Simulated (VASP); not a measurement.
```
CELL_PARAMETERS angstrom
      2.34462    -4.06100     0.00000
      2.34462     4.06100     0.00000
      0.00000     0.00000     7.49847
ATOMIC_POSITIONS crystal
  Pb 0.00000 0.00000 0.00000
  I  0.33333 0.66667 0.25212
  I  0.66667 0.33333 0.74788
```

The numbers are results of MS2 meta-GGA, VASP's PBE PAW potentials (set 64) (plane waves; VASP), not measurements. Numerical set-up: 520 eV cut-off, 6×6×3 Γ-centred mesh, Gaussian smearing of 0.050 eV, potentials Pb_d I.

The ions and cell shape at fixed volume are relaxed. Give the cell that the relaxation ends in.

```
CELL_PARAMETERS angstrom
      2.30719    -3.99616     0.00000
      2.30719     3.99616     0.00000
      0.00000     0.00000     7.74375
ATOMIC_POSITIONS crystal
  Pb 0.00000 0.00000 0.00000
  I  0.33333 0.66667 0.23887
  I  0.66667 0.33333 0.76113
```
Space group P-3m1 (164), at a tolerance of 0.03 Å.

How much energy does the relaxation gain?

The energy (σ→0) changes by -9.4 meV/atom, in 9 ionic steps.

```
step  E(σ→0) (eV)  max force (eV/Å)  pressure (GPa)  volume (Å³)
----  -----------  ----------------  --------------  -----------
1         20.6084             0.268           -1.28       142.79
2         20.6019             0.229           -1.15       142.79
3         20.5885             0.108           -0.75       142.79
4         20.5900             0.148            0.11       142.79
5         20.5843             0.006           -0.37       142.79
6         20.5824             0.006           -0.32       142.79
7         20.5803             0.005           -0.23       142.79
8         20.5823             0.003           -0.05       142.79
9         20.5801             0.004           -0.18       142.79
```

The compound is PbI2 in the 1T layered structure. This cell is one point of a volume scan, at 1.06 of the reference volume. Symmetry was kept, so distortions that lower it aren't found.
